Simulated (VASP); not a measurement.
TiBrF3:

```
CELL_PARAMETERS angstrom
5.89920 0.00000 0.00000
-2.94960 5.10885 0.00000
0.00000 0.00000 4.97006
ATOMIC_POSITIONS crystal
Ti 0.00000 0.00000 0.48843
Ti 0.00000 0.00000 0.98843
Br 0.66667 0.33333 0.74928
Br 0.33333 0.66667 0.24928
F 0.85348 0.14652 0.23827
F 0.70695 0.85348 0.73827
F 0.14652 0.29305 0.73827
F 0.85348 0.70695 0.23827
F 0.14652 0.85348 0.73827
F 0.29305 0.14652 0.23827
```

The cell was built by a generator and needn't be a form met in nature.

```yaml
Program: VASP 6.6.1
Task: relaxation of cell and atoms
Functional: PBE
Potentials_or_basis: VASP PAW PBE potentials, release 64 (Ti_sv, Br, F)
Cutoff: 520 eV
k_mesh: 3 × 3 × 3
Occupations: gaussian, width 0.15 eV
Spin: no spin polarisation
```

At the start: pressure 10.3 GPa; volume 14.98 Å³/atom.

Problem. How do energy, volume and symmetry change on relaxing?

Solution. Over 24 steps the energy falls by 100.1 meV/atom and the volume is 18.55 Å³/atom (+23.8 %); space group P6_3mc (No. 186, to 0.05 Å).

Step by step:
```tsv
step	energy change (eV)	largest force (eV/Å)	pressure (GPa)	volume (Å³)
1	0.0000	0.0882	10.34	149.79
2	-0.3856	1.5655	-3.66	171.67
3	-0.4758	1.1427	0.00	164.35
4	-0.7658	0.7062	0.31	169.59
5	-0.9475	0.0660	0.44	180.25
6	-0.9470	0.0515	0.82	179.57
7	-0.9473	0.0553	0.92	179.88
8	-0.9684	0.1736	3.59	184.49
9	-0.7970	0.5926	-5.46	198.73
10	-0.9105	0.4001	-2.96	192.11
11	-0.9449	0.2784	-2.04	188.45
12	-0.9564	0.2098	-1.41	186.46
13	-0.9600	0.1948	-1.15	185.47
14	-0.9613	0.1756	-0.99	184.98
15	-0.9618	0.1707	-0.87	184.73
16	-0.9714	0.1031	-1.21	186.00
17	-0.9724	0.0874	-0.95	186.17
18	-0.9742	0.0855	-0.63	186.51
19	-0.9771	0.0907	-0.75	187.18
20	-0.9805	0.1009	-0.72	188.52
21	-0.9869	0.1163	-0.02	187.19
22	-0.9885	0.1596	0.39	186.31
23	-0.9935	0.1064	0.10	186.02
24	-1.0008	0.0603	-0.01	185.45
```

Final structure:
```xyz
10
Lattice="6.3146 0.0000 0.0000 -3.1573 5.4686 0.0000 0.0000 0.0000 5.3705" Properties=species:S:1:pos:R:3 pbc="T T T"
Ti    0.0000    0.0000    2.6323
Ti    0.0000    0.0000    5.3175
Br    3.1573    1.8229    4.0108
Br    0.0000    3.6457    1.3256
F     5.0680    0.7197    1.2809
F     1.9107    4.7488    3.9662
F     0.0000    1.4394    3.9662
F     3.1573    4.0291    1.2809
F    -1.9107    4.7488    3.9662
F     1.2466    0.7197    1.2809
```

Caveat: the k mesh is coarse (spacing up to 0.42 Å⁻¹), so the values aren't converged; the volume moved by over 15 % at a fixed basis, so the end points are rough; the relaxation stopped at a loose force limit of 0.08 eV/Å, so its end isn't a converged minimum.

The PBE cell relaxation behind this (10 atoms in its input) needed 7.7 min on one MPI rank of AMD EPYC 9R14 (Zen 4). Launch command: `mpirun -np 1 vasp_std > vasp.out`. The host was shared with other jobs.
